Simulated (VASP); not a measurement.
# LaGaO3 (Pm-3m) in VASP: single point with PBEsol

Aim: the single point of LaGaO3 with PBEsol.

Everything below comes from runs of VASP 6.6.1. Logs are shortened: lines on timing, memory, paths and dates and some standing lists are left out, and cuts for length are marked.

## Step 1: The cell of the first run

It takes space group Pm-3m (No. 221, cubic). Conventional cell: a = 3.867 Å, b = 3.867 Å, c = 3.867 Å, α = 90.00°, β = 90.00°, γ = 90.00°. La (site symmetry m-3m) has 12 O at 2.73 Å and 8 Ga at 3.35 Å within 3.6 Å. Ga (site symmetry m-3m) has 6 O at 1.93 Å within 2.6 Å. Within 2.6 Å of O (site symmetry 4/mmm) lie 2 Ga at 1.93 Å.

## Step 2: Single point, PBEsol

Input file INCAR:

```
  PREC = Accurate
  ENCUT = 600
  EDIFF = 1E-6
  ISMEAR = 0
  SIGMA = 0.02
  LREAL = False
  LASPH = True
  NELM = 200
  ALGO = Normal
  ISIF = 2
  LWAVE = False
  LCHARG = False
  GGA = PS
  NBANDS = 29
  GGA_COMPAT = False
  LMAXMIX = 6
```

Input file KPOINTS:

```
Automatic mesh
0
Gamma
  6 6 6
```

Input file POSCAR:

```
LaGaO3
1.0
    3.8673218855      0.0000000000      0.0000000000
    0.0000000000      3.8673218855      0.0000000000
    0.0000000000      0.0000000000      3.8673218855
La Ga O
1 1 3
Direct
    0.0000000000      0.0000000000      0.0000000000
    0.5000000000      0.5000000000      0.5000000000
    0.5000000000      0.5000000000      0.0000000000
    0.0000000000      0.5000000000      0.5000000000
    0.5000000000      0.0000000000      0.5000000000
```

Potentials or basis: VASP PAW PBE potentials, release 64 (La, Ga_d, O).

Command:

```console
> cat potpaw_PBE.64/La/POTCAR potpaw_PBE.64/Ga_d/POTCAR potpaw_PBE.64/O/POTCAR > POTCAR
> mpirun -np 1 vasp_std > vasp.out
```

OUTCAR:

```text
PREC = Accurate
   ENCUT = 600
   EDIFF = 1E-6
   ISMEAR = 0
   LREAL = False
   LASPH = True
   NELM = 200
   ISIF = 2
   GGA = PS

 ion  position               nearest neighbor table
   1  0.000  0.000  0.000-   3 2.73   4 2.73   5 2.73   4 2.73   5 2.73   3 2.73   4 2.73   4 2.73
                             3 2.73   5 2.73   5 2.73   3 2.73
   2  0.500  0.500  0.500-   3 1.93   4 1.93   5 1.93   3 1.93   5 1.93   4 1.93
   3  0.500  0.500  0.000-   2 1.93   2 1.93   1 2.73   1 2.73   1 2.73   1 2.73
   4  0.000  0.500  0.500-   2 1.93   2 1.93   1 2.73   1 2.73   1 2.73   1 2.73
   5  0.500  0.000  0.500-   2 1.93   2 1.93   1 2.73   1 2.73   1 2.73   1 2.73

  LATTYP: Found a simple cubic cell.
 ALAT       =     3.8673218855

  Lattice vectors:

 A1 = (   3.8673218855,   0.0000000000,   0.0000000000)
 A2 = (   0.0000000000,   3.8673218855,   0.0000000000)
 A3 = (   0.0000000000,   0.0000000000,   3.8673218855)

Analysis of symmetry for initial positions (statically):
=====================================================================
 Subroutine PRICEL returns:
 Original cell was already a primitive cell.

 Routine SETGRP: Setting up the symmetry group for a
 simple cubic supercell.

 Subroutine GETGRP returns: Found 48 space group operations
 (whereof 48 operations were pure point group operations)
 out of a pool of 48 trial point group operations.

The static configuration has the point symmetry O_h .

Analysis of symmetry for dynamics (positions and initial velocities):
=====================================================================
 Subroutine PRICEL returns:
 Original cell was already a primitive cell.

 Routine SETGRP: Setting up the symmetry group for a
 simple cubic supercell.

 Subroutine GETGRP returns: Found 48 space group operations
 (whereof 48 operations were pure point group operations)
 out of a pool of 48 trial point group operations.

The dynamic configuration has the point symmetry O_h .

 Subroutine INISYM returns: Found 48 space group operations
 (whereof 48 operations are pure point group operations),
 and found     1 'primitive' translations

----------------------------------------------------------------------------------------

                                     Primitive cell

  volume of cell :      57.8404

  direct lattice vectors                    reciprocal lattice vectors
     3.867321886  0.000000000  0.000000000     0.258576873  0.000000000  0.000000000
     0.000000000  3.867321886  0.000000000     0.000000000  0.258576873  0.000000000
     0.000000000  0.000000000  3.867321886     0.000000000  0.000000000  0.258576873

  length of vectors
     3.867321886  3.867321886  3.867321886     0.258576873  0.258576873  0.258576873

  position of ions in fractional coordinates (direct lattice)
     0.000000000  0.000000000  0.000000000
     0.500000000  0.500000000  0.500000000
     0.500000000  0.500000000  0.000000000
     0.000000000  0.500000000  0.500000000
     0.500000000  0.000000000  0.500000000

  ion indices of the primitive-cell ions
   primitive index   ion index
                 1           1
                 2           2
                 3           3
                 4           4
                 5           5

----------------------------------------------------------------------------------------

 KPOINTS: Automatic mesh

Automatic generation of k-mesh.
 Grid dimensions read from file:
 generate k-points for:    6    6    6

 Generating k-lattice:

  Cartesian coordinates                     Fractional coordinates (reciprocal lattice)
     0.043096145  0.000000000  0.000000000     0.166666667  0.000000000  0.000000000
     0.000000000  0.043096145  0.000000000     0.000000000  0.166666667  0.000000000
     0.000000000  0.000000000  0.043096145     0.000000000  0.000000000  0.166666667

  Length of vectors
     0.043096145  0.043096145  0.043096145

  Shift w.r.t. Gamma in fractional coordinates (k-lattice)
     0.000000000  0.000000000  0.000000000

 Subroutine IBZKPT returns following result:
 ===========================================

 Found     20 irreducible k-points:

 Following reciprocal coordinates:
            Coordinates               Weight
  0.000000  0.000000  0.000000      1.000000
  0.166667  0.000000  0.000000      6.000000
  0.333333  0.000000  0.000000      6.000000
  0.500000  0.000000  0.000000      3.000000
  0.166667  0.166667  0.000000     12.000000
  0.333333  0.166667  0.000000     24.000000
[... 12 lines left out ...]
  0.500000  0.500000  0.333333      6.000000
  0.500000  0.500000  0.500000      1.000000
   k-points           NKPTS =     20   k-points in BZ     NKDIM =     20   number of bands    NBANDS=     29
   number of dos      NEDOS =    301   number of ions     NIONS =      5
   total plane-waves  NPLWV =  32768
   dimension x,y,z NGX =    32 NGY =   32 NGZ =   32
   dimension x,y,z NGXF=    64 NGYF=   64 NGZF=   64
   ions per type =               1   1   3
   NGX,Y,Z   is equivalent  to a cutoff of  13.76, 13.76, 13.76 a.u.
   NGXF,Y,Z  is equivalent  to a cutoff of  27.51, 27.51, 27.51 a.u.
 SYSTEM =  unknown system
   PREC   = accura    normal or accurate (medium, high low for compatibility)
   ISTART =      0    job   : 0-new  1-cont  2-samecut
   ICHARG =      2    charge: 1-file 2-atom 10-const
   ISPIN  =      1    spin polarized calculation?
   LNONCOLLINEAR =      F non collinear calculations
   LSORBIT =      F    spin-orbit coupling
   LASPH  =      T    aspherical Exc in radial PAW
   ENCUT  =  600.0 eV  44.10 Ry    6.64 a.u.   7.72  7.72  7.72*2*pi/ulx,y,z
   NELM   =    200;   NELMIN=  2; NELMDL= -5     # of ELM steps
   EDIFF  = 0.1E-05   stopping-criterion for ELM
   LREAL  =      F    real-space projection
   EDIFFG = 0.1E-04   stopping-criterion for IOM
   NSW    =      0    number of steps for IOM
   IBRION =     -1    ionic relax: 0-MD 1-quasi-New 2-CG
   NFREE  =      0    steps in history (QN), initial steepest desc. (CG)
   ISIF   =      2    stress and relaxation
   ISYM   =      2    0-nonsym 1-usesym 2-fastsym
   POTIM  = 0.5000    time-step for ionic-motion
   TEBEG  =    0.0;   TEEND  =   0.0 temperature during run
   PSTRESS=    0.0 pullay stress
   NELECT =      42.0000    total number of electrons
   NUPDOWN=      -1.0000    fix difference up-down
   EMIN   =  10.00;   EMAX   =-10.00  energy-range for DOS
   EFERMI =   0.00;   METHOD = LEGACY
   ISMEAR =     0;   SIGMA  =   0.02  broadening in eV -4-tet -1-fermi 0-gaus
   EFERMI_NEDOS =   21; number of points for ismear=-14 and -15
   IALGO  =     38    algorithm
   IMIX   =      4    mixing-type and parameters
     AMIX     =   0.40;   BMIX     =  1.00
     AMIX_MAG =   1.60;   BMIX_MAG =  1.00
  volume/ion in A,a.u.               =      11.57        78.07
  Fermi-wavevector in a.u.,A,eV,Ry     =   1.471457  2.780651 29.459144  2.165186
  Thomas-Fermi vector in A             =   2.586591
   LORBIT       =      0    0 simple, 1 ext, 2 COOP (PROOUT), +10 PAW based schemes
   GGA     = PS    functional components
   LHFCALC =     F    Hartree Fock is set to
   AEXX    =    0.0000 exact exchange contribution
   IVDW    =     0    specifies the selected vdW correction
   LEPSILON=     F    determine dielectric tensor
   LRPA    =     F    only Hartree local field effects (RPA)
 non-spin polarized calculation
 Gauss-broadening in eV      SIGMA  =   0.02
  energy-cutoff  :      600.00
  volume of cell :       57.84
 maximum number of plane-waves:      1956
 NGX is ok and might be reduce to    32
   NGX = 15   NGY = 15   NGZ = 15

 number of electron      41.9999996 magnetization

 Free energy of the ion-electron system (eV)
  ---------------------------------------------------
  ext. energy  EPLUGINS =         0.00000000
  ---------------------------------------------------
  free energy    TOTEN  =       -37.91909965 eV

  energy without entropy =      -37.91909965  energy(sigma->0) =      -37.91909965

 E-fermi :   7.2024     XC(G=0): -12.1845

 val. band max:        7.0152534837   @ k =   0.5000   0.5000   0.5000
 cond. band min:      10.3386121779   @ k =   0.0000   0.0000   0.0000
 fundamental gap:      3.3233586942
 Fermi energy:         7.2023812486

 k-point     1 :       0.0000    0.0000    0.0000
  band No.  band energies     occupation
      1     -23.5704      2.00000
      2     -11.0286      2.00000
      3      -9.5140      2.00000
      4      -9.5140      2.00000
      5      -7.1239      2.00000
      6      -7.1239      2.00000
[... 21 lines left out ...]
     28      11.6481      0.00000
     29      11.8517      0.00000

 k-point     2 :       0.1667    0.0000    0.0000
  band No.  band energies     occupation
      1     -23.5526      2.00000
      2     -11.0784      2.00000
      3      -9.6129      2.00000
      4      -9.5024      2.00000
      5      -7.0966      2.00000
      6      -7.0966      2.00000
[... 21 lines left out ...]
     28      11.7720      0.00000
     29      11.7725      0.00000

 k-point     3 :       0.3333    0.0000    0.0000
  band No.  band energies     occupation
      1     -23.5167      2.00000
      2     -11.2518      2.00000
      3      -9.6243      2.00000
      4      -9.4789      2.00000
      5      -7.0415      2.00000
      6      -7.0415      2.00000
[... 21 lines left out ...]
     28      11.7343      0.00000
     29      12.4887      0.00000

 k-point     4 :       0.5000    0.0000    0.0000
  band No.  band energies     occupation
      1     -23.4984      2.00000
      2     -11.3626      2.00000
      3      -9.5612      2.00000
      4      -9.4671      2.00000
      5      -7.0137      2.00000
      6      -7.0137      2.00000
[... 469 lines left out ...]
     28      11.7550      0.00000
     29      13.0576      0.00000

 k-point    19 :       0.5000    0.5000    0.3333
  band No.  band energies     occupation
      1     -23.3988      2.00000
      2      -9.7865      2.00000
      3      -9.7865      2.00000
      4      -9.7427      2.00000
      5      -7.5072      2.00000
      6      -7.3884      2.00000
[... 21 lines left out ...]
     28      11.7036      0.00000
     29      12.5587      0.00000

 k-point    20 :       0.5000    0.5000    0.5000
  band No.  band energies     occupation
      1     -23.3857      2.00000
      2      -9.5870      2.00000
      3      -9.5870      2.00000
      4      -9.5870      2.00000
      5      -7.6933      2.00000
      6      -7.6933      2.00000
[... 21 lines left out ...]
     28      11.7887      0.00000
     29      12.1582      0.00000

------------------------ aborting loop because EDIFF is reached ----------------------------------------

  FORCE on cell =-STRESS in cart. coord.  units (eV):
  Direction    XX          YY          ZZ          XY          YZ          ZX
  --------------------------------------------------------------------------------------
  -------------------------------------------------------------------------------------
  Total       -0.1226855     -0.1226855     -0.1226855      0.0000000     -0.0000000     -0.0000000
  in kB       -3.3983875     -3.3983875     -3.3983875      0.0000000     -0.0000000     -0.0000000
  external PRESSURE =      -3.3983875 kB  Pullay stress =       0.0000000 kB

 VOLUME and BASIS-vectors are now :
 -----------------------------------------------------------------------------
  energy-cutoff  :      600.00
  volume of cell :       57.84
      direct lattice vectors                 reciprocal lattice vectors
     3.867321886  0.000000000  0.000000000     0.258576873  0.000000000  0.000000000
     0.000000000  3.867321886  0.000000000     0.000000000  0.258576873  0.000000000
     0.000000000  0.000000000  3.867321886     0.000000000  0.000000000  0.258576873

 POSITION                                       TOTAL-FORCE (eV/Angst)
 -----------------------------------------------------------------------------------
      0.00000      0.00000      0.00000         0.000000      0.000000      0.000000
      1.93366      1.93366      1.93366         0.000000      0.000000      0.000000
      1.93366      1.93366      0.00000         0.000000      0.000000      0.000000
      0.00000      1.93366      1.93366         0.000000      0.000000      0.000000
      1.93366      0.00000      1.93366         0.000000      0.000000      0.000000
 -----------------------------------------------------------------------------------
    total drift:                                0.000000     -0.000000     -0.000000

  FREE ENERGIE OF THE ION-ELECTRON SYSTEM (eV)
  ---------------------------------------------------
  free  energy   TOTEN  =       -37.9190996527 eV

  energy  without entropy=      -37.9190996527  energy(sigma->0) =      -37.91909965
```

It took 36 s on 1 thread of Intel Xeon Platinum 8259CL at 2.50GHz (Skylake/Cascade Lake), shared host; peak memory 0.21 GiB.

What came out:

* Free energy: -37.9191 eV
* Pressure: -0.3 GPa
* Band gap on the k mesh: 3.32 eV (least direct gap 3.56 eV)

Levels at points of the mesh, in eV from the valence-band top:
```
           k point  band 19  band 20  band 21  band 22  band 23  band 24
(0.00, 0.00, 0.00)    -0.24    -0.24    -0.24     3.32     3.32     3.87
(0.50, 0.00, 0.00)    -1.34    -1.12    -1.12     4.14     4.32     4.43
(0.50, 0.50, 0.00)    -1.36    -0.04    -0.03     4.16     4.16     4.42
(0.50, 0.50, 0.50)     0.00     0.00     0.00     4.30     4.30     4.30
```

Caveat: the PAW data sets were made with another functional, which shifts forces and pressure a little; spin-orbit coupling is left out, which moves the levels of the heavy elements. A k mesh can miss the band edges.
